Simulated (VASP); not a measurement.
Calculation: PBE GGA, VASP's PBE PAW potentials (set 64) (plane waves; VASP).

The input files of a VASP run:

**KPOINTS**
```
Regular mesh
0
G
 6 6 6
0 0 0
```

**INCAR**
```
SYSTEM = CsBr
PREC = Accurate; ENCUT = 480; LREAL = F
LASPH = T
EDIFF = 1E-7; NELM = 100; ALGO = Normal
LMAXMIX = 4
ISMEAR = 0; SIGMA = 0.05
GGA = PE
ISIF = 2
LWAVE = F; LCHARG = F
```

### POSCAR
```
CsBr
1
    4.3864558961     0.0000000000     0.0000000000
    0.0000000000     4.4741850140     0.0000000000
    0.0000000000     0.0000000000     4.4741850140
Cs Br
1 1
Direct
  0.0000000000   0.0000000000   0.0000000000
  0.5000000000   0.5000000000   0.5000000000
```

POTCAR, in this order: Cs_sv Br (PBE.64 set). Program: vasp_std.

The resulting files:

OSZICAR:
```
       N       E                     dE             d eps       ncg     rms          rms(c)
DAV:   1     0.963599518284E+02    0.96360E+02   -0.62543E+03   960   0.105E+03
DAV:   2     0.150029713940E+01   -0.94860E+02   -0.89775E+02  1452   0.174E+02
DAV:   3    -0.623225801859E+01   -0.77326E+01   -0.77098E+01  1196   0.572E+01
DAV:   4    -0.631521583568E+01   -0.82958E-01   -0.82917E-01  1136   0.704E+00
DAV:   5    -0.631593333142E+01   -0.71750E-03   -0.71733E-03  1204   0.655E-01    0.181E+00
DAV:   6    -0.605923724822E+01    0.25670E+00   -0.38875E-01  1100   0.304E+00    0.110E+00
DAV:   7    -0.601579465500E+01    0.43443E-01   -0.18943E-01  1164   0.218E+00    0.602E-01
DAV:   8    -0.601869813486E+01   -0.29035E-02   -0.13877E-02  1088   0.833E-01    0.103E-01
DAV:   9    -0.601920247889E+01   -0.50434E-03   -0.28202E-03  1160   0.314E-01    0.836E-02
DAV:  10    -0.601924562113E+01   -0.43142E-04   -0.20689E-04  1124   0.113E-01    0.105E-02
DAV:  11    -0.601925129239E+01   -0.56713E-05   -0.36017E-05  1168   0.359E-02    0.482E-03
DAV:  12    -0.601925146441E+01   -0.17203E-06   -0.82443E-06  1148   0.175E-02    0.128E-03
DAV:  13    -0.601925146545E+01   -0.10339E-08   -0.20491E-07  1116   0.350E-03
   1 F= -.60192515E+01 E0= -.60192515E+01  d E =-.400295E-18
```

OUTCAR:
```
------------------------ aborting loop because EDIFF is reached ----------------------------------------
  FORCE on cell =-STRESS in cart. coord.  units (eV):
  Direction    XX          YY          ZZ          XY          YZ          ZX
  --------------------------------------------------------------------------------------
  Total       -0.0626552     -0.2925542     -0.2925542      0.0000000      0.0000000      0.0000000
  in kB       -1.1432104     -5.3379598     -5.3379598      0.0000000      0.0000000      0.0000000
  external PRESSURE =      -3.9397100 kB  Pullay stress =       0.0000000 kB
  volume of cell :       87.81
      direct lattice vectors                 reciprocal lattice vectors
     4.386455896  0.000000000  0.000000000     0.227974480  0.000000000  0.000000000
     0.000000000  4.474185014  0.000000000     0.000000000  0.223504392  0.000000000
     0.000000000  0.000000000  4.474185014     0.000000000  0.000000000  0.223504392
 POSITION                                       TOTAL-FORCE (eV/Angst)
 -----------------------------------------------------------------------------------
      0.00000      0.00000      0.00000         0.000000      0.000000      0.000000
      2.19323      2.23709      2.23709         0.000000      0.000000      0.000000
 -----------------------------------------------------------------------------------
    total drift:                                0.000000      0.000000     -0.000000
  FREE ENERGIE OF THE ION-ELECTRON SYSTEM (eV)
  ---------------------------------------------------
  free  energy   TOTEN  =        -6.0192514654 eV

  energy  without entropy=       -6.0192514654  energy(sigma->0) =       -6.01925147
```
(Selected blocks of OUTCAR.)

**OUTCAR**
```
 val. band max:       -0.7407908727   @ k =   0.0000   0.5000   0.5000

 cond. band min:       3.3225718380   @ k =   0.0000   0.0000   0.0000


 Fermi energy:        -0.4517436569

 k-point     1 :       0.0000    0.0000    0.0000
  band No.  band energies     occupation
      1     -20.7563      2.00000
      2     -13.0429      2.00000
      3      -7.3983      2.00000
      4      -7.3983      2.00000
      5      -7.3710      2.00000
      6      -0.8408      2.00000
      7      -0.8408      2.00000
      8      -0.7725      2.00000
      9       3.3226      0.00000
     10       4.1793      0.00000
     11       4.2164      0.00000
     12       7.8728      0.00000

 k-point     2 :       0.1667    0.0000    0.0000
  band No.  band energies     occupation
      1     -20.7469      2.00000
      2     -13.0404      2.00000
      3      -7.4692      2.00000
      4      -7.3794      2.00000
      5      -7.3794      2.00000
      6      -1.1258      2.00000
      7      -0.8719      2.00000
      8      -0.8719      2.00000
      9       3.9099      0.00000
     10       4.3462      0.00000
     11       4.7551      0.00000
     12       7.8242      0.00000

 k-point     3 :       0.3333    0.0000    0.0000
  band No.  band energies     occupation
      1     -20.7280      2.00000
      2     -13.0362      2.00000
      3      -7.6515      2.00000
      4      -7.3410      2.00000
      5      -7.3410      2.00000
      6      -1.6840      2.00000
      7      -0.9370      2.00000
      8      -0.9370      2.00000
      9       4.7852      0.00000
     10       5.1649      0.00000
     11       5.9135      0.00000
     12       7.6023      0.00000

 k-point     4 :       0.5000    0.0000    0.0000
  band No.  band energies     occupation
      1     -20.7184      2.00000
      2     -13.0346      2.00000
      3      -7.7363      2.00000
      4      -7.3214      2.00000
      5      -7.3214      2.00000
      6      -1.9188      2.00000
...
```

Unless said otherwise, spin-orbit coupling is left out, though it shifts the bands of the heavy elements here.

The compound is CsBr in the CsCl type structure. This cell was strained or had an atom moved on purpose.
